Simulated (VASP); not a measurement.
These are PBE GGA, VASP's PBE PAW potentials (set 64) (plane waves; VASP) values and carry that method's errors.

Input for VASP

File KPOINTS:
```
k-points along high-symmetry lines
10
Line-mode
Reciprocal
  0.000000   0.000000   0.000000 ! GAMMA
  0.500000  -0.000000   0.000000 ! M

  0.500000  -0.000000   0.000000 ! M
  0.333333   0.333333   0.000000 ! K

  0.333333   0.333333   0.000000 ! K
  0.000000   0.000000   0.000000 ! GAMMA

  0.000000   0.000000   0.000000 ! GAMMA
  0.000000   0.000000   0.500000 ! A

  0.000000   0.000000   0.500000 ! A
  0.500000  -0.000000   0.500000 ! L

  0.500000  -0.000000   0.500000 ! L
  0.333333   0.333333   0.500000 ! H

  0.333333   0.333333   0.500000 ! H
  0.000000   0.000000   0.500000 ! A

  0.500000  -0.000000   0.500000 ! L
  0.500000  -0.000000   0.000000 ! M

  0.333333   0.333333   0.500000 ! H
  0.333333   0.333333   0.000000 ! K
```

**INCAR**
```
ALGO  =  Normal
EDIFF  =  1E-7
ENCUT  =  400
GGA  =  PE
ICHARG  =  11
ISMEAR  =  0
LASPH  =  .TRUE.
LCHARG  =  .FALSE.
LMAXMIX  =  6
LORBIT  =  11
LREAL  =  .FALSE.
LWAVE  =  .FALSE.
NELM  =  100
PREC  =  Accurate
SIGMA  =  0.05
SYSTEM  =  TaSi
```

**POSCAR**
```
TaSi
1
    3.0354946830     0.0000000000    -0.0000000000
   -1.5177473415     2.6288154858     0.0000000000
    0.0000000000    -0.0000000000     8.0317031840
Ta Si
2 2
Direct
  0.0000000000   0.0000000000   0.0000000000
  0.0000000000   0.0000000000   0.5000000000
  0.3333330000   0.6666670000   0.2500000000
  0.6666670000   0.3333330000   0.7500000000
```

POTCAR, in this order: Ta_pv Si (PBE.64 set). Program: vasp_std. Read from the step before: CHGCAR.

The resulting files:

OSZICAR:
```
       N       E                     dE             d eps       ncg     rms          rms(c)
DAV:   1     0.176081943323E+03    0.17608E+03   -0.14022E+04  3636   0.124E+03
DAV:   2    -0.291839112872E+02   -0.20527E+03   -0.20065E+03  4157   0.340E+02
DAV:   3    -0.356836784092E+02   -0.64998E+01   -0.61534E+01  4521   0.529E+01
DAV:   4    -0.358254472079E+02   -0.14177E+00   -0.13915E+00  4231   0.649E+00
DAV:   5    -0.358289750891E+02   -0.35279E-02   -0.34907E-02  4387   0.889E-01
DAV:   6    -0.358290660326E+02   -0.90944E-04   -0.90750E-04  4315   0.125E-01
DAV:   7    -0.358290707926E+02   -0.47600E-05   -0.47607E-05  4390   0.205E-02
DAV:   8    -0.358290711704E+02   -0.37780E-06   -0.37652E-06  3710   0.359E-03
DAV:   9    -0.358290711790E+02   -0.85529E-08   -0.84531E-08  2781   0.920E-04
   1 F= -.35829071E+02 E0= -.35824983E+02  d E =-.817705E-02
```

File OUTCAR:
```
 val. band max:        7.9101887145   @ k =   0.0000   0.0000   0.5000

 cond. band min:       7.9309627961   @ k =   0.2778   0.0000   0.0000



 k-point     1 :       0.0000    0.0000    0.0000
  band No.  band energies     occupation
      1     -26.6832      2.00000
      2     -26.6406      2.00000
      3     -26.1130      2.00000
      4     -26.1130      2.00000
      5     -26.1114      2.00000
      6     -26.1114      2.00000
      7      -4.0967      2.00000
      8      -2.1563      2.00000
      9       0.1773      2.00000
     10       3.7959      2.00000
     11       5.9584      2.00000
     12       7.3177      2.00000
     13       7.7317      2.00000
     14       7.7317      2.00000
     15       8.1055      0.00000
     16       8.1055      0.00000
     17       9.6259      0.00000
     18       9.6259      0.00000
     19      10.6285      0.00000

 k-point     2 :       0.0556    0.0000    0.0000
  band No.  band energies     occupation
      1     -26.6796      2.00000
      2     -26.6374      2.00000
      3     -26.1346      2.00000
      4     -26.1329      2.00000
      5     -26.1180      2.00000
      6     -26.1164      2.00000
      7      -4.0207      2.00000
      8      -2.1156      2.00000
      9       0.2796      2.00000
     10       3.8877      2.00000
     11       5.8461      2.00000
     12       7.3676      2.00000
     13       7.5610      2.00000
     14       7.8075      1.99737
     15       8.0356      0.00057
     16       8.1987      0.00000
     17       9.4131      0.00000
     18       9.5255      0.00000
     19      10.5815      0.00000

 k-point     3 :       0.1111    0.0000    0.0000
  band No.  band energies     occupation
      1     -26.6691      2.00000
      2     -26.6280      2.00000
      3     -26.1964      2.00000
      4     -26.1942      2.00000
      5     -26.1321      2.00000
      6     -26.1305      2.00000
      7      -3.7956      2.00000
      8      -1.9945      2.00000
...
```

The density is held fixed in this step, so its total energy and stress have no physical meaning. The crystal is a metal here: band 15 is empty at Γ but filled at M. The "val. band max" and "cond. band min" in OUTCAR are only the sampled states nearest the Fermi level, not the edges of a gap. Unless said otherwise, spin-orbit coupling is left out, though it shifts the bands of the heavy elements here.

The structure was generated: TaSi was put into the NiAs type type (P6_3/mmc), which need not be its known phase. It was relaxed first, which changed the volume by -41 %.
